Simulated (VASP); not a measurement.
```xyz
2
Lattice="0.0000 2.2053 2.2053 2.2053 0.0000 2.2053 2.2053 2.2053 0.0000" Properties=species:S:1:pos:R:3 pbc="T T T"
Nb     0.0000     0.0000     0.0000
N      2.2053     2.2053     2.2053
```

The numbers are results of r2SCAN meta-GGA, VASP's PBE PAW potentials (set 64) (plane waves; VASP), not measurements. Settings: 520 eV cut-off, 16×16×16 Γ-centred mesh, tetrahedra with Blöchl corrections, potentials Nb_sv N.

Q: Tabulate the total density of states (states/eV per cell) against energy (eV; zero at the valence-band maximum or, without a gap, the Fermi level).

A: 
```
E (eV) | DOS (states/eV)
    -9.98 |  0.00
    -9.38 | # 0.05
    -8.90 | #### 0.32
    -8.30 | ########### 0.94
    -7.70 | ############# 1.12
    -7.22 | ################# 1.45
    -6.62 | ############################## 2.53
    -6.02 | ##################### 1.77
    -5.54 | ############ 1.04
    -4.94 | ####### 0.60
    -4.34 | ## 0.15
    -3.86 | ## 0.14
    -3.26 | ### 0.22
    -2.66 | #### 0.34
    -2.18 | ##### 0.45
    -1.58 | ####### 0.59
    -0.98 | ######## 0.70
    -0.50 | ########## 0.84
     0.10 | ########### 0.92
     0.70 | ############## 1.16
     1.18 | ################### 1.58
     1.78 | ############################ 2.40
     2.38 | #################### 1.69
     2.86 | ######### 0.77
     3.46 | ########## 0.83
```
Within 2 eV below the Fermi level the largest weight inside VASP's projection spheres is Nb d, then N p.

The structure was generated: NbN was put into the rock salt type (Fm-3m), which need not be its known phase. It was relaxed first, which changed the volume by -34 %. VASP warned that the highest band is occupied, so more bands are needed.
